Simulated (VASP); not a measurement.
Input:

```xyz
2
Lattice="0.0000 3.2577 3.2577 3.2577 0.0000 3.2577 3.2577 3.2577 0.0000" Properties=species:S:1:pos:R:3 pbc="T T T"
Hg     0.0000     0.0000     0.0000
Te     1.6289     1.6289     1.6289
```

Method: PBEsol GGA, VASP's PBE PAW potentials (set 64) (plane waves; VASP). Numerical set-up: 480 eV cut-off, 10×10×10 Γ-centred mesh, first-order Methfessel-Paxton smearing of 0.10 eV, potentials Hg Te.

Energy and stress use the plane-wave basis of the starting cell.

### Question
The ions, cell shape and volume at an external pressure of 2.0 GPa are relaxed. Predict the relaxed structure.

### Answer

```xyz
2
Lattice="0.0000 3.2118 3.2118 3.2118 0.0000 3.2118 3.2118 3.2118 0.0000" Properties=species:S:1:pos:R:3 pbc="T T T"
Hg     0.0000     0.0000     0.0000
Te     1.6059     1.6059     1.6059
```
Space group F-43m (216), at a tolerance of 0.03 Å.

### Question
How do energy and volume change from the first to the last step?

### Answer
The energy (σ→0) changes by +8.6 meV/atom and the volume by -4.2 %, in 3 ionic steps.

The compound is HgTe in the zinc blende structure. This run relaxes it under an external pressure of 2 GPa. Symmetry was kept, so distortions that lower it aren't found.
